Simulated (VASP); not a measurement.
Question: What does VASP 6.6.1 with PBE GGA, VASP's PBE PAW potentials (set 64) give for AuAl₂ (fluorite)?

Answer: 
The space group is Fm-3m (225), the cell is a = b = c = 6.056 Å, α = β = γ = 90.00° and the volume per atom is 18.51 Å³/atom. The band gap (over mesh and band path) is none (metal, semimetal or under 0.01 eV). The band gap with spin-orbit coupling is none (metallic) and the density comes out as 7.50 g/cm³. The optical Γ-point spectrum comes out as 206 (×3), 218 (×3) cm⁻¹.
Unless said otherwise, spin-orbit coupling is left out, though it shifts the bands of the heavy elements here.

The compound is AuAl2 in the fluorite structure. It was relaxed first. Symmetry was kept, so distortions that lower it aren't found. The electron count is odd and the run is not spin-polarised, which forces a metal.
